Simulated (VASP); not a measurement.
Computed with LDA (Ceperley-Alder, Perdew-Zunger), VASP's LDA PAW potentials (set 64) (plane waves; VASP 6.6.1).

The input files of a VASP run:

KPOINTS:
```
kpoints
0
Gamma
13 13 13
0 0 0
```

### POSCAR
```
As
1
    3.0725350702    -1.7621323697    -0.1163888792
    3.0725350702     1.7621323697    -0.1163888792
    2.1724029647    -0.0000000000     2.7999600049
As
2
Direct
  0.2488700559   0.2488700559   0.2488700569
  0.7511299441   0.7511299441   0.7511299431
```

### INCAR
```
ALGO = Normal
EDIFF = 1E-6
EDIFFG = -0.02
ENCUT = 500
IBRION = 2
ISIF = 3
ISMEAR = 1
LASPH = .True.
LCHARG = .False.
LMAXMIX = 4
LREAL = .False.
LWAVE = .False.
NELM = 100
NSW = 40
PREC = Accurate
PSTRESS = 300
SIGMA = 0.1
SYSTEM = As
```

POTCAR, in this order: As (LDA.64 set). Program: vasp_std.

Problem. What does the run give for the energy per atom (σ→0), volume per atom, band gap (on the k-mesh)?

Solution. 
The energy per atom (σ→0) is -5.041 eV/atom, the band gap (on the k-mesh) is none (metal, semimetal or under 0.01 eV) and the volume per atom comes out as 15.60 Å³/atom.

**OSZICAR**
```
...
DAV:   4    -0.101074339897E+02    0.24722E-06   -0.14275E-06  4629   0.117E-02
   4 F= -.42402438E+01 E0= -.42401017E+01  d E =0.370890E-03
       N       E                     dE             d eps       ncg     rms          rms(c)
DAV:   1    -0.100833524326E+02    0.24082E-01   -0.11525E-02  4461   0.674E-01    0.789E-02
DAV:   2    -0.100832188608E+02    0.13357E-03   -0.27428E-04  4935   0.135E-01    0.536E-02
DAV:   3    -0.100831442981E+02    0.74563E-04   -0.15256E-04  4394   0.760E-02    0.115E-02
DAV:   4    -0.100831441472E+02    0.15087E-06   -0.87127E-07  4184   0.924E-03
   5 F= -.42406428E+01 E0= -.42404931E+01  d E =-.280376E-04
```

The run starts from As in a slightly distorted a7 structure and relaxes it under an external pressure of 30 GPa. The distortion vanishes: the atoms end at 0.250 and 0.750 and the rhombohedral angle at 59.99°, which is simple cubic within the accuracy of the relaxation. The results are those of this phase. Symmetry was kept, so distortions that lower it aren't found.
